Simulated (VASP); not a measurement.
Method: revPBE GGA, VASP's PBE PAW potentials (set 64) (plane waves; VASP).

VASP input:

File KPOINTS:
```
Automatic mesh
0
Gamma
15 15 8
0 0 0
```

**INCAR**
```
SYSTEM = Mg
PREC = Accurate
ENCUT = 520
EDIFF = 1E-7
NELM = 100
ALGO = Normal
LREAL = .FALSE.
LASPH = .TRUE.
ISMEAR = -5
GGA = RE
LWAVE = .FALSE.
LCHARG = .TRUE.
LORBIT = 11
NEDOS = 601
ISIF = 2
```

POSCAR:
```
Mg
1
    1.6190779390    -2.8043257176     0.0000000000
    1.6190779390     2.8043257176    -0.0000000000
    0.0000000000    -0.0000000000     5.1624015105
Mg
2
Direct
  0.3333330000   0.6666670000   0.2500000000
  0.6666670000   0.3333330000   0.7500000000
```

POTCAR, in this order: Mg (PBE.64 set). Program: vasp_std.

What VASP printed:

OUTCAR:
```
 ion  position               nearest neighbor table
   1  0.333  0.667  0.250-   2 3.19   2 3.19   2 3.19   2 3.19   2 3.19   2 3.19
   2  0.667  0.333  0.750-   1 3.19   1 3.19   1 3.19   1 3.19   1 3.19   1 3.19
  LATTYP: Found a hexagonal cell.
 ALAT       =     3.2381562814
 C/A-ratio  =     1.5942410007
 Subroutine PRICEL returns:
 Original cell was already a primitive cell.
 Subroutine GETGRP returns: Found 24 space group operations
The static configuration has the point symmetry D_3d.
 The point group associated with its full space group is D_6h.
The dynamic configuration has the point symmetry D_3d.
 Subroutine INISYM returns: Found 24 space group operations
 Subroutine IBZKPT returns following result:
 Found    135 irreducible k-points:

 Following reciprocal coordinates:
            Coordinates               Weight
  0.000000  0.000000  0.000000      1.000000
  0.066667 -0.000000  0.000000      6.000000
  0.133333 -0.000000  0.000000      6.000000
  0.200000  0.000000  0.000000      6.000000
  0.266667 -0.000000  0.000000      6.000000
  0.333333  0.000000  0.000000      6.000000
  0.400000 -0.000000  0.000000      6.000000
  0.466667 -0.000000  0.000000      6.000000
  0.066667  0.066667  0.000000      6.000000
  0.133333  0.066667  0.000000     12.000000
  0.200000  0.066667  0.000000     12.000000
  0.266667  0.066667  0.000000     12.000000
  0.333333  0.066667  0.000000     12.000000
  0.400000  0.066667  0.000000     12.000000
  0.466667  0.066667  0.000000      6.000000
  0.133333  0.133333  0.000000      6.000000
  0.200000  0.133333  0.000000     12.000000
  0.266667  0.133333  0.000000     12.000000
  0.333333  0.133333  0.000000     12.000000
  0.400000  0.133333  0.000000     12.000000
  0.200000  0.200000  0.000000      6.000000
  0.266667  0.200000  0.000000     12.000000
  0.333333  0.200000  0.000000     12.000000
  0.400000  0.200000  0.000000      6.000000
  0.266667  0.266667  0.000000      6.000000
  0.333333  0.266667  0.000000     12.000000
  0.333333  0.333333  0.000000      2.000000
  0.000000  0.000000  0.125000      2.000000
  0.066667 -0.000000  0.125000     12.000000
  0.133333 -0.000000  0.125000     12.000000
  0.200000  0.000000  0.125000     12.000000
  0.266667 -0.000000  0.125000     12.000000
  0.333333  0.000000  0.125000     12.000000
  0.400000 -0.000000  0.125000     12.000000
  0.466667 -0.000000  0.125000     12.000000
  0.066667  0.066667  0.125000     12.000000
  0.133333  0.066667  0.125000     24.000000
  0.200000  0.066667  0.125000     24.000000
  0.266667  0.066667  0.125000     24.000000
  0.333333  0.066667  0.125000     24.000000
   k-points           NKPTS =    135   k-points in BZ     NKDIM =    135   number of bands    NBANDS=      6
   number of dos      NEDOS =    601   number of ions     NIONS =      2
   total plane-waves  NPLWV =  23040
   dimension x,y,z NGX =    24 NGY =   24 NGZ =   40
   dimension x,y,z NGXF=    48 NGYF=   48 NGZF=   80
   ions per type =               2
   PREC   = accura    normal or accurate (medium, high low for compatibility)
   ISTART =      0    job   : 0-new  1-cont  2-samecut
   ICHARG =      2    charge: 1-file 2-atom 10-const
   ISPIN  =      1    spin polarized calculation?
   LNONCOLLINEAR =      F non collinear calculations
   LSORBIT =      F    spin-orbit coupling
   INIWAV =      1    electr: 0-lowe 1-rand  2-diag
   ENCUT  =  520.0 eV  38.22 Ry    6.18 a.u.   6.02  6.02  9.60*2*pi/ulx,y,z
   NELM   =    100;   NELMIN=  2; NELMDL= -5     # of ELM steps
   EDIFF  = 0.1E-06   stopping-criterion for ELM
   LREAL  =      F    real-space projection
...
```

### OSZICAR
```
       N       E                     dE             d eps       ncg     rms          rms(c)
DAV:   1     0.438339374309E-01    0.43834E-01   -0.13161E+03  1620   0.473E+02
DAV:   2    -0.270761492909E+01   -0.27514E+01   -0.26650E+01  2118   0.275E+01
DAV:   3    -0.272690449488E+01   -0.19290E-01   -0.19607E-01  2394   0.316E+00
DAV:   4    -0.272695736343E+01   -0.52869E-04   -0.57233E-04  2112   0.141E-01
DAV:   5    -0.272695796776E+01   -0.60433E-06   -0.61328E-06  2316   0.100E-02    0.103E+00
DAV:   6    -0.272595898700E+01    0.99898E-03   -0.80622E-04  1986   0.373E-01    0.663E-01
DAV:   7    -0.272074887738E+01    0.52101E-02   -0.25279E-03  1692   0.629E-01    0.379E-02
DAV:   8    -0.272079219481E+01   -0.43317E-04   -0.14633E-05  2544   0.349E-02    0.885E-03
DAV:   9    -0.272079611362E+01   -0.39188E-05   -0.15704E-06  1908   0.969E-03    0.725E-04
DAV:  10    -0.272079607770E+01    0.35919E-07   -0.89118E-09  1500   0.988E-04
   1 F= -.27207961E+01 E0= -.27207961E+01  d E =0.000000E+00
```

OUTCAR:
```
------------------------ aborting loop because EDIFF is reached ----------------------------------------
  FORCE on cell =-STRESS in cart. coord.  units (eV):
  Direction    XX          YY          ZZ          XY          YZ          ZX
  --------------------------------------------------------------------------------------
  Total       -0.0800213     -0.0800213      0.0427947      0.0000000     -0.0000000      0.0000000
  in kB       -2.7348801     -2.7348810      1.4625889      0.0000000     -0.0000000      0.0000000
  external PRESSURE =      -1.3357241 kB  Pullay stress =       0.0000000 kB
  volume of cell :       46.88
      direct lattice vectors                 reciprocal lattice vectors
     1.619077939 -2.804325718  0.000000000     0.308817746 -0.178295979  0.000000000
     1.619077939  2.804325718  0.000000000     0.308817746  0.178295979  0.000000000
     0.000000000  0.000000000  5.162401510     0.000000000  0.000000000  0.193708296
 POSITION                                       TOTAL-FORCE (eV/Angst)
 -----------------------------------------------------------------------------------
      1.61908      0.93478      1.29060         0.000000     -0.000000      0.000000
      1.61908     -0.93478      3.87180        -0.000000      0.000000      0.000000
 -----------------------------------------------------------------------------------
    total drift:                               -0.000001     -0.000006      0.000001
  FREE ENERGIE OF THE ION-ELECTRON SYSTEM (eV)
  ---------------------------------------------------
  free  energy   TOTEN  =        -2.7207960777 eV

  energy  without entropy=       -2.7207960777  energy(sigma->0) =       -2.72079608

 total charge

# of ion       s       p       d       tot
------------------------------------------
    1        0.199   0.124   0.011   0.334
    2        0.199   0.124   0.011   0.334
--------------------------------------------------
tot          0.399   0.248   0.021   0.668
```
(Selected blocks of OUTCAR.)

File OUTCAR:
```
 val. band max:        2.7627826702   @ k =   0.3333   0.3333   0.5000

 cond. band min:       2.2732862876   @ k =   0.3333   0.3333   0.2500


 Fermi energy:         2.6428306112

 k-point     1 :       0.0000    0.0000    0.0000
  band No.  band energies     occupation
      1      -4.2276      2.00000
      2       1.0378      2.00000
      3       1.5632      2.30123
      4      13.2539      0.00000
      5      13.2540      0.00000
      6      13.3163      0.00000

 k-point     2 :       0.0667   -0.0000    0.0000
  band No.  band energies     occupation
      1      -4.1424      2.00000
      2       1.1158      2.00000
      3       1.6458      2.26993
      4      11.5134      0.00000
      5      12.2762      0.00000
      6      13.0960      0.00000

 k-point     3 :       0.1333   -0.0000    0.0000
  band No.  band energies     occupation
      1      -3.8872      2.00000
      2       1.3501      2.00000
      3       1.8915      2.06687
      4       9.5116      0.00000
      5      11.4099      0.00000
      6      12.1829      0.00000

 k-point     4 :       0.2000    0.0000    0.0000
  band No.  band energies     occupation
      1      -3.4633      2.00000
      2       1.7406      2.00000
      3       2.2926      1.26173
      4       7.5999      0.00000
      5      10.6884      0.00000
      6      11.2209      0.00000

 k-point     5 :       0.2667   -0.0000    0.0000
  band No.  band energies     occupation
      1      -2.8729      2.00000
      2       2.2878      1.99289
      3       2.8223      0.05667
      4       5.8417      0.00000
      5      10.1122      0.00000
      6      10.2109      0.00000

 k-point     6 :       0.3333    0.0000    0.0000
  band No.  band energies     occupation
      1      -2.1191      2.00000
      2       2.9918      0.63379
      3       3.2572      0.00000
      4       4.4664      0.00000
      5       8.9046      0.00000
      6       9.0955      0.00000
...
```

For a metal the tetrahedron method with Blöchl corrections gives inexact stress and forces.

The compound is Mg in the hcp structure. It was relaxed first.
